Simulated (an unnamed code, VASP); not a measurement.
**SiTeS (1T-SiSTe bilayer, AA) in two plane-wave programs**

One calculation is typed for both programs; each brings its own data sets. How far apart do they land? The cell is taken from a series of runs on this material, whose earlier steps may have relaxed, scaled, displaced or heated it; both programs get it as it stands.

Calculated with the unnamed code; plane waves, with VASP 6.6.1 beside it; PBE with D3(BJ).

### 1. Starting point

The cell holds 6 atoms: 2 Te, 2 Si and 2 S. Cell: a = 3.486 Å, b = 3.486 Å, c = 27.279 Å, α = 90.0°, β = 90.0°, γ = 120.0°. Vacuum lies along c.

### 2. The unnamed code: single point, PBE with D3(BJ)

The unnamed code runs on its default PAW (the set named soft_2) files.

With cell and atoms fixed, the geometry can't cause a difference; cores, projectors, grids and the points listed under the comparison can.

input.yaml

```yaml
crystal:
  lattice:
    - [3.4862723409, 0.0, 0.0]
    - [-1.7431361705, 3.0192004117, 0.0]
    - [0.0, 0.0, 27.2790333455]
  atoms:
    - { symbol: Te, position: [0.6666666667, 0.3333333333, 0.3299237142] }
    - { symbol: Si, position: [0.0, 0.0, 0.3946038136] }
    - { symbol: S, position: [0.3333333333, 0.6666666667, 0.4403492174] }
    - { symbol: Te, position: [0.6666666667, 0.3333333333, 0.5592154249] }
    - { symbol: Si, position: [0.0, 0.0, 0.624261049] }
    - { symbol: S, position: [0.3333333333, 0.6666666667, 0.6700762858] }
kpoints:
  mp_grid: { grid: [18, 18, 1] }
  band_path:
    path: [[0, 0, 0], [0.5, 0, 0], [0.33333333, 0.33333333, 0], [0, 0, 0]]
    npoints: 16
hamiltonian:
  xc: pbe
  dispersion: d3bj
scf:
  occupations: { method: fermi_dirac, width: 0.05 }
  convergence: { dr2_threshold: 1.0e-10 }
efield:
  axis: 3
  dipole_correction: true
  ramp_position: 0.97
  ramp_width: 0.06
  amplitude: 0
output:
  dos: { projected: true, e_range: [-6, 5] }
  bader: true
  write_potential: true
  write_density: true
  volumetric_format: npy
  elf: true
```

Launch:

```
dft run input.yaml --threads 4 --pin off --max-ram 6144MiB --backend cpu --events-out ev --progress --plain --runs-dir out
```

Numbers of over 12 decimals in the logs are rounded to 6 here.

The log of the run:

```text
Engine: dft, x86_64-unknown-linux-gnu
Pseudopotentials: kind: paw
Pseudopotential: Te, paw, valence charge 16, recommended cutoff 420 eV (normal), Te.paw
Pseudopotential: Si, paw, valence charge 4, recommended cutoff 420 eV (normal), Si.paw
Pseudopotential: S, paw, valence charge 6, recommended cutoff 420 eV (normal), S.paw
Functional definition: PBE
  parameter kappa = 0.804
  parameter beta = 0.066725
  exchange = pbe_x(kappa = kappa, mu = beta*pi^2/3)
  correlation = pbe_c(beta = beta)
Crystal: 6 atoms, lattice volume = 287.132 Å³
Basis set: ecut = 420 eV, 5569 PW (Γ)
Bands: 32, of which v1, the nominal top of the filled ones, is band 26 counted from 1 (25 counted from 0)
Symmetry: 6 space group operations
Space group: P3m1 (ITA 156), of the structure as read, at distance tolerance 6.6e-5 Å
k-points: 37 of 324 (time reversal used)
Non-local potential: Te, projectors of the file, l = 0: 2, l = 1: 2, l = 2: 2, l = 3: 2
Non-local potential: Si, projectors of the file, l = 0: 2, l = 1: 2, l = 2: 2
Non-local potential: S, projectors of the file, l = 0: 2, l = 1: 2, l = 2: 2
PAW form: soft (Blöchl's): semilocal exchange-correlation on the pseudo side does not see the compensation charge
PAW one-centre angular grid: Te, 590 points (default); XC on 64 Gauss nodes
PAW one-centre angular grid: Si, 110 points (default); XC on 64 Gauss nodes
PAW one-centre angular grid: S, 110 points (default); XC on 64 Gauss nodes
Initial density: superposition of atomic densities (neutral atoms: chi_scale 0, normalization atom), corrected by the library's trained network
Initial wavefunctions: pseudopotential atomic-orbital guess
Functional: x = pbe(κ = 0.804, μ = 0.219515), c = pbe(β = 0.066725)
SCF iter   1: F=—  HF=-17038.336413 eV  |F-HF|=—  |Δ(HF+E_count)|=         —  Δρ=1.95e-3  dr2=8.91e-2  ethr=1.77e-3  p=-0.069 e·Å  D=-4.33e-2 V/Å  ΔV_dip=1.18 eV  dr2_dipole=2.04e-2  V_vac-E_F(+/−)=5.10/3.92 eV  ⟨swp⟩=11.4  Hψ=7157  notcnv=0
efield: sawtooth ramp at fractional position 0.9700 (set: `efield.ramp_position`, or a place that a band, a saddle search or an elastic batch's reference lends), width 0.0600; the density the first Hamiltonian is built on has a dipole p = -0.069 e·Å; the dipole correction subtracts the counter field D = -4.33e-2 V/Å, which shifts the + side's vacuum level by +1.18 eV against the − side's; the planar-averaged density in the ramp window peaks in size at 1.1e-5 e/Å³
preconditioner: auto → LDOS  [metal: Δε(μ)=0.067 eV  Ē_g=9.034 eV  σ=0.050 eV  W_gap=0.32  n_scr=16 (ndim 8)  ℏωp=12.4 eV  f_vac=0.526  D(μ)=2.25/eV (n_scr^D=10)  β→1.0]
SCF iter   2: F=—  HF=-17038.335225 eV  |F-HF|=—  |Δ(HF+E_count)|=   1.19e-3  Δρ=1.11e-3  dr2=1.64e-2  ethr=1.71e-4  p=-0.044 e·Å  D=-2.75e-2 V/Å  ΔV_dip=0.75 eV  dr2_dipole=6.53e-5  V_vac-E_F(+/−)=5.09/4.34 eV  ⟨swp⟩=3.4  Hψ=2314  notcnv=0  defer=15
SCF iter   3: F=—  HF=-17038.333172 eV  |F-HF|=—  |Δ(HF+E_count)|=   2.05e-3  Δρ=4.66e-4  dr2=2.61e-3  ethr=3.15e-5  p=-0.044 e·Å  D=-2.74e-2 V/Å  ΔV_dip=0.75 eV  dr2_dipole=3.76e-6  V_vac-E_F(+/−)=4.99/4.24 eV  ⟨swp⟩=2.4  Hψ=2099  notcnv=0  defer=15
SCF iter   4: F=—  HF=-17038.332785 eV  |F-HF|=—  |Δ(HF+E_count)|=   3.87e-4  Δρ=6.70e-5  dr2=4.42e-5  ethr=5.02e-6  p=-0.045 e·Å  D=-2.81e-2 V/Å  ΔV_dip=0.77 eV  dr2_dipole=8.52e-6  V_vac-E_F(+/−)=5.02/4.25 eV  ⟨swp⟩=2.7  Hψ=1960  notcnv=0  defer=15
SCF iter   5: F=—  HF=-17038.332790 eV  |F-HF|=—  |Δ(HF+E_count)|=   5.15e-6  Δρ=2.09e-5  dr2=4.15e-6  ethr=8.50e-8  p=-0.044 e·Å  D=-2.80e-2 V/Å  ΔV_dip=0.76 eV  dr2_dipole=3.32e-8  V_vac-E_F(+/−)=5.02/4.26 eV  ⟨swp⟩=2.4  Hψ=2134  notcnv=0  defer=15
SCF iter   6: F=—  HF=-17038.332851 eV  |F-HF|=—  |Δ(HF+E_count)|=   6.15e-5  Δρ=6.87e-6  dr2=2.78e-7  ethr=7.98e-9  p=-0.044 e·Å  D=-2.80e-2 V/Å  ΔV_dip=0.76 eV  dr2_dipole=2.56e-8  V_vac-E_F(+/−)=5.02/4.26 eV  ⟨swp⟩=2.2  Hψ=2015  notcnv=0  defer=15
SCF iter   7: F=—  HF=-17038.332851 eV  |F-HF|=—  |Δ(HF+E_count)|=   8.40e-8  Δρ=1.96e-6  dr2=1.26e-8  ethr=5.35e-10  p=-0.044 e·Å  D=-2.80e-2 V/Å  ΔV_dip=0.76 eV  dr2_dipole=3.93e-9  V_vac-E_F(+/−)=5.02/4.26 eV  ⟨swp⟩=2.0  Hψ=2137  notcnv=0  defer=15
SCF iter   8: F=—  HF=-17038.332851 eV  |F-HF|=—  |Δ(HF+E_count)|=   1.64e-8  Δρ=4.70e-7  dr2=1.23e-9  ethr=2.42e-11  p=-0.044 e·Å  D=-2.80e-2 V/Å  ΔV_dip=0.76 eV  dr2_dipole=1.38e-10  V_vac-E_F(+/−)=5.02/4.26 eV  ⟨swp⟩=2.8  Hψ=2350  notcnv=0  defer=15
SCF iter   9: F=—  HF=-17038.332851 eV  |F-HF|=—  |Δ(HF+E_count)|=  8.73e-10  Δρ=1.34e-7  dr2=2.03e-10  ethr=2.37e-12  p=-0.044 e·Å  D=-2.80e-2 V/Å  ΔV_dip=0.76 eV  dr2_dipole=5.09e-11  V_vac-E_F(+/−)=5.02/4.26 eV  ⟨swp⟩=2.0  Hψ=1717  notcnv=0  defer=15
SCF iter  10: F=-17038.332851 eV  HF=-17038.332851 eV  |F-HF|=3.64e-12  |Δ(HF+E_count)|=  1.82e-11  Δρ=3.74e-8  dr2=1.59e-11  ethr=1.00e-12  p=-0.044 e·Å  D=-2.80e-2 V/Å  ΔV_dip=0.76 eV  dr2_dipole=5.06e-12  V_vac-E_F(+/−)=5.02/4.26 eV  ⟨swp⟩=5.8  Hψ=3101  notcnv=0
SCF 1 converged in 10 iterations: F = -17038.332851 eV  dr2 = 1.59e-11
  greatest PAW one-centre occupation: 0.998 electrons in one spin orbital (limit 2), on the Te atom at site 3 (counted from 0), in its partial waves of l = 2
NSCF: frozen V_eff on 49 k-points
efield: sawtooth ramp at fractional position 0.9700 (kept from the solve that this one continues, or follows in the run), width 0.0600; the density the first Hamiltonian is built on has a dipole p = -0.044 e·Å; the dipole correction subtracts the counter field D = -2.80e-2 V/Å, which shifts the + side's vacuum level by +0.76 eV against the − side's; the planar-averaged density in the ramp window peaks in size at 5.2e-6 e/Å³
WARN: The output density's exchange-correlation potential varies sharply where the density is thin. Do not read a vacuum level from v_tot or v_xc, or from such a field of the output density. On a cell that repeats whose density bears no net charge and no dipole along the vacuum's axis use v_es (v_loc + v_h of the components); under efield.dipole_correction with no amplitude use v_es + v_field, which holds any externa [...]
SCF converged after 10 iterations
Free energy (F): -17038.332851 eV
Harris-Foulkes:  -17038.332851 eV  (|F-HF|=3.64e-12)
Internal energy: -17038.316316 eV  (E = F + TS)
E sigma→0 (E₀):  -17038.324583 eV
Entropy (-TS):   -0.016536 eV (-2.756 meV/atom)
Fermi energy:    1.631811 eV
Dipole field:    D = -0.028005 V/Å  (p = -0.044438 e·Å, saw-weighted, corrected)
Work function:   Φ+ = 5.0217 eV   Φ− = 4.2577 eV
Levels:          The Fermi level and band energies are counted from a zero that moves with the ramp; work functions are not
--- Per-component energies (eV) ---
  E_band       = -856.684713
  E_kinetic    = 660.175463
  E_local      = -37062.742860  (includes V_loc(G=0)·N_el)
  E_nonlocal   = -514.579018
  E_hartree    = 18657.390298
  E_xc         = -555.109344
  E_vxc        = -479.407819  (∫ρ·V_xc dr)
  E_paw        = -11549.967431  (= ΣΔE_a)
  E_vpaw       = -774.121032  (= ΣTr[D̂ρ^β])
  E_aug_tail   = -0.000355  (compensation charges beyond the density's cutoff)
  E_efield     = 0.000622  (sawtooth field / dipole correction)
  E_vefield    = -0.790025  (∫n·V_field dr)
  E_ewald      = 13328.548047
  E_disp       = -2.031738  (pairwise vdW)
  E_smearing   = -0.016536  (= −TS)
  E_closure    = -0.000000  (closes the sum)
  Σ components = -17038.332851   (vs F -17038.332851, Δ=0.00e0)
--- Band table (eV; the first three rows and the last of 37) ---
  k-point 0: bands = [... 22 lower, 2.1329, 2.1329, 2.2199, 2.2199, 2.5027, 2.8951, 4.8285, 5.0430, ... 2 higher]
  k-point 1: bands = [... 22 lower, 1.7210, 1.8252, 2.0989, 2.1844, 2.7930, 3.1171, 4.8593, 4.9767, ... 2 higher]
  k-point 2: bands = [... 22 lower, 0.8849, 0.9932, 1.9805, 2.0689, 3.2133, 3.4062, 4.6565, 4.8479, ... 2 higher]
  k-point 36: bands = [... 22 lower, -1.2784, -0.7197, -0.5506, -0.0331, 1.8005, 2.3423, 4.9855, 5.7317, ... 2 higher]
--- Bader charges: 6 sites ---
  site symbol  charge [e]  shift [e]
     0     Te     -0.3129     0.0019
     1     Si      1.3456     0.0080
     2      S     -1.0722     0.0099
     3     Te     -0.2662     0.0020
     4     Si      1.3520     0.0081
     5      S     -1.0463     0.0101
  estimated error of the sums over rays = 6.7e-4 e
```

The job ended after 19 s (4 threads of Intel Xeon Platinum 8488C (Sapphire Rapids), shared host; peak memory 0.83 GiB).

### 3. VASP: single point, PBE with D3(BJ)

The same cell, functional, mesh and smearing now go to VASP, with its own data sets.

Lines of VASP's logs that name or quote its potential files are left out.

INCAR

```
SYSTEM = SiTeS
PREC = Accurate
ENCUT = 400
EDIFF = 1E-06
NELM = 120
ISMEAR = -1
SIGMA = 0.05
LREAL = .FALSE.
ALGO = Normal
GGA = PE
IVDW = 12
NBANDS = 22
LORBIT = 11
LWAVE = .FALSE.
LCHARG = .FALSE.
ISIF = 2
LDIPOL = .TRUE.
IDIPOL = 3
DIPOL = 0.5 0.5 0.503
LVHAR = .TRUE.
LASPH = .TRUE.
GGA_COMPAT = .FALSE.
NELMDL = -8
KPAR = 2
```

POSCAR

```
SiTeS
1.0
    3.4862723409      0.0000000000      0.0000000000
   -1.7431361705      3.0192004117      0.0000000000
    0.0000000000      0.0000000000     27.2790333455
Te Si S
2 2 2
Direct
    0.6666666667      0.3333333333      0.3299237142
    0.6666666667      0.3333333333      0.5592154249
    0.0000000000      1.0000000000      0.3946038136
    0.0000000000      1.0000000000      0.6242610490
    0.3333333334      0.6666666666      0.4403492174
    0.3333333334      0.6666666666      0.6700762858
```

KPOINTS

```
Automatic mesh
0
Gamma
18 18 1
0 0 0
```

PAW data sets: Te, Si and S (PBE family, release 64).

Launch:

```
mpirun -np 2 vasp_std
```

The log of the run:

```text
[banner, memory and clock lines left out]
running    2 mpi-ranks, on    1 nodes
 distrk:  each k-point on    1 cores,    2 groups
 distr:  one band on    1 cores,    1 groups

 POSCAR found type information on POSCAR TeSiS
 POSCAR found :  3 types and       6 ions
 LDA part: xc-table for (Slater+PW92), standard interpolation
 POSCAR, INCAR and KPOINTS ok, starting setup
 FFT: planning ... GRIDC
 FFT: planning ... GRID_SOFT
 FFT: planning ... GRID
 WAVECAR not read
 entering main loop
       N       E                     dE             d eps       ncg     rms          rms(c)
DAV:   1     0.196870771906E+03    0.19687E+03   -0.96933E+03  1628   0.900E+02
DAV:   2    -0.454157284474E+01   -0.20141E+03   -0.19488E+03  2486   0.182E+02
DAV:   3    -0.255484071474E+02   -0.21007E+02   -0.20670E+02  2016   0.668E+01
DAV:   4    -0.263437454810E+02   -0.79534E+00   -0.79299E+00  2408   0.146E+01
DAV:   5    -0.263627287074E+02   -0.18983E-01   -0.18979E-01  2378   0.233E+00
DAV:   6    -0.263630508653E+02   -0.32216E-03   -0.32213E-03  2440   0.264E-01
DAV:   7    -0.263630563246E+02   -0.54593E-05   -0.54592E-05  2416   0.377E-02
DAV:   8    -0.263630564063E+02   -0.81676E-07   -0.81657E-07  1686   0.446E-03    0.151E+01
DAV:   9    -0.262218048733E+02    0.14125E+00   -0.12540E+00  2368   0.768E+00    0.894E+00
DAV:  10    -0.388694925016E+02   -0.12648E+02   -0.61731E+01  2594   0.267E+01    0.167E+01
DAV:  11    -0.259313886258E+02    0.12938E+02   -0.12738E+01  2558   0.207E+01    0.216E+00
DAV:  12    -0.259912101803E+02   -0.59822E-01   -0.33044E+00  2112   0.635E+00    0.132E+00
DAV:  13    -0.259983422148E+02   -0.71320E-02   -0.20800E-01  2018   0.223E+00    0.138E+00
DAV:  14    -0.259996534894E+02   -0.13113E-02   -0.13995E-02  2142   0.692E-01    0.108E+00
[...]
DAV:  18    -0.259963872173E+02   -0.16667E-04   -0.14310E-04  2218   0.602E-02    0.407E-01
DAV:  19    -0.259962522535E+02    0.13496E-03   -0.75020E-05  2342   0.487E-02    0.257E-01
DAV:  20    -0.259961108091E+02    0.14144E-03   -0.28125E-04  2362   0.932E-02    0.808E-02
DAV:  21    -0.259960966927E+02    0.14116E-04   -0.17589E-04  2354   0.738E-02    0.572E-02
DAV:  22    -0.259961169646E+02   -0.20272E-04   -0.51392E-05  2074   0.353E-02    0.596E-02
DAV:  23    -0.259961367356E+02   -0.19771E-04   -0.86725E-06  1938   0.147E-02    0.386E-02
DAV:  24    -0.259961871051E+02   -0.50370E-04   -0.29290E-05  2024   0.243E-02    0.165E-02
DAV:  25    -0.259961869052E+02    0.19992E-06   -0.35897E-06  1900   0.930E-03
   1 F= -.28027677E+02 E0= -.28019418E+02  d E =-.165184E-01
```

Hardware: 2 MPI ranks of AMD EPYC 7R43 (Zen 3), shared host.

Parts of OUTCAR (step 3):

```text
ion  position               nearest neighbor table
   1  0.667  0.333  0.330-   3 2.68   3 2.68   3 2.68
   2  0.667  0.333  0.559-   4 2.68   4 2.68   4 2.68
   3  0.000  0.000  0.395-   5 2.37   5 2.37   5 2.37   1 2.68   1 2.68   1 2.68
   4  0.000  0.000  0.624-   6 2.37   6 2.37   6 2.37   2 2.68   2 2.68   2 2.68
   5  0.333  0.667  0.440-   3 2.37   3 2.37   3 2.37
   6  0.333  0.667  0.670-   4 2.37   4 2.37   4 2.37

  LATTYP: Found a hexagonal cell.
 ALAT       =     3.4862723409
 C/A-ratio  =     7.8246994721

 Subroutine GETGRP returns: Found  6 space group operations
 (whereof  6 operations were pure point group operations)

The static configuration has the point symmetry C_3v.

 Found     37 irreducible k-points:

   k-points           NKPTS =     37   k-points in BZ     NKDIM =     37   number of bands    NBANDS=     22

   dimension x,y,z NGX =    24 NGY =   24 NGZ =  180
   dimension x,y,z NGXF=    48 NGYF=   48 NGZF=  360

   ENCUT  =  400.0 eV  29.40 Ry    5.42 a.u.   5.69  5.69 44.49*2*pi/ulx,y,z

   NELECT =      32.0000    total number of electrons

 k-points in reciprocal lattice and weights: Automatic mesh
   0.00000000  0.00000000  0.00000000       0.003
   0.05555556  0.00000000  0.00000000       0.019
   0.11111111  0.00000000  0.00000000       0.019
   0.16666667 -0.00000000  0.00000000       0.019
   0.22222222  0.00000000  0.00000000       0.019
   0.27777778 -0.00000000  0.00000000       0.019
   0.33333333 -0.00000000  0.00000000       0.019
   0.38888889  0.00000000  0.00000000       0.019
   0.44444444  0.00000000  0.00000000       0.019
[...]
0.33333333  0.27777778  0.00000000       0.037
   0.33333333  0.33333333  0.00000000       0.006

 dipolmoment           0.000000      0.000000      0.041687 electrons x Angstroem

 average (electrostatic) potential at core
       1 -93.9068       2 -93.8745       3 -90.0642       4 -90.0280       5 -91.6759
       6 -91.5697

 E-fermi :   0.7366

 k-point     1 :       0.0000    0.0000    0.0000
  band No.  band energies     occupation
    ...
      8      -1.8530      2.00000
      9      -1.8530      2.00000
     10      -1.7285      2.00000
     11      -1.7285      2.00000
     12      -1.4001      2.00000
     13       1.2383      0.00009
     14       1.2383      0.00009
     15       1.3240      0.00002
     16       1.3240      0.00002
     17       1.6187      0.00000
    ...

 k-point     2 :       0.0556    0.0000    0.0000
  band No.  band energies     occupation
    ...
      8      -2.1265      2.00000
      9      -2.0232      2.00000
     10      -1.9243      2.00000
     11      -1.8000      2.00000
     12      -1.3720      2.00000
     13       0.8257      0.28819
     14       0.9283      0.04229
     15       1.2043      0.00017
     16       1.2886      0.00003
     17       1.9083      0.00000
    ...

 k-point     3 :       0.1111    0.0000    0.0000
  band No.  band energies     occupation
    ...
     10      -2.1143      2.00000
     11      -1.9903      2.00000
     12      -1.3375      2.00000
     13      -0.0112      2.00000
     14       0.0953      1.99999
     15       1.0860      0.00184
     16       1.1732      0.00032
     17       2.3266      0.00000
     18       2.5179      0.00000
     19       3.7626      0.00000
    ...

 Edisp (eV)   -2.03149

  Total      -0.14709    -0.14709     0.09115     0.00000    -0.00000     0.00000
  in kB      -0.82072    -0.82072     0.50861     0.00000    -0.00000     0.00000
  external pressure =       -0.38 kB  Pullay stress =        0.00 kB

  energy-cutoff  :      400.00
  volume of cell :      287.13
      direct lattice vectors                 reciprocal lattice vectors
     3.486272341  0.000000000  0.000000000     0.286839324  0.165606761  0.000000000
    -1.743136170  3.019200412  0.000000000     0.000000000  0.331213521  0.000000000
     0.000000000  0.000000000 27.279033346     0.000000000  0.000000000  0.036658190

 POSITION                                       TOTAL-FORCE (eV/Angst)
 -----------------------------------------------------------------------------------
      1.74314      1.00640      9.00000        -0.000000      0.000000     -0.029033
      1.74314      1.00640     15.25486         0.000000     -0.000000     -0.049471
      0.00000      0.00000     10.76441         0.000000     -0.000000      0.045487
      0.00000      0.00000     17.02924        -0.000000     -0.000000      0.095955
      0.00000      2.01280     12.01230         0.000000     -0.000000     -0.025580
      0.00000      2.01280     18.27903        -0.000000     -0.000000     -0.037359
 -----------------------------------------------------------------------------------
    total drift:                               -0.000001      0.000000     -0.001439

  FREE ENERGIE OF THE ION-ELECTRON SYSTEM (eV)
  ---------------------------------------------------
  free  energy   TOTEN  =       -28.0276772129 eV

  energy  without entropy=      -28.0111588588  energy(sigma->0) =      -28.01941804

 vacuum level on the upper side and lower side of the slab         5.743         5.024

 total charge
# of ion       s       p       d       tot
------------------------------------------
    1        1.403   1.954   0.056   3.413
    2        1.407   1.940   0.057   3.404
    3        0.752   0.728   0.000   1.480
    4        0.747   0.727   0.000   1.474
    5        1.358   2.331   0.000   3.688
    6        1.357   2.327   0.000   3.684
--------------------------------------------------
tot          7.024  10.006   0.113  17.143

[... 3 further parts left out ...]
```

### 4. Differences

Known differences besides the potentials themselves: the data sets hold 52 valence electrons in the unnamed code (on its default PAW (the set named soft_2) files) and 32 in VASP; the cutoff is 420 eV in the unnamed code and 400 eV in VASP. Total energies have different zeros and are not compared.

Compared:

| quantity | unnamed code | VASP | difference |
| --- | --- | --- | --- |
| work function, lower of the two faces (eV) | 4.26 | 4.29 | -0.03 |
| work function, higher of the two faces (eV) | 5.02 | 5.01 | +0.02 |

Where the cell holds vacuum, a pressure given here is an average over it and none of the material.

### 5. Outcome

```
difference in work function, lower of the two faces (single point, PBE with D3(BJ)) : -0.030 eV
```

The difference in work function, lower of the two faces is -0.030 eV (single point, PBE with D3(BJ)). The data sets hold unlike numbers of valence electrons (52 in the unnamed code and 32 in VASP), so part of the differences may come from the potentials. How closely two codes agree says nothing of how well the functional describes the real material.

[Lines on the potential files, build, host, timing and source positions are cut from VASP's logs without a mark.]

[Logs are printed without paths, hosts, clocks, repeated set-up lines and the standing remarks that a program may print on its own settings, such as how far it seeks lower states.]

[Hosts, paths, dates, database ids (printed as entryN), source tags and the programs' standing remarks are cut or masked in the printed files.]

[VASP runs that did not converge can be left out without a line of their own.]
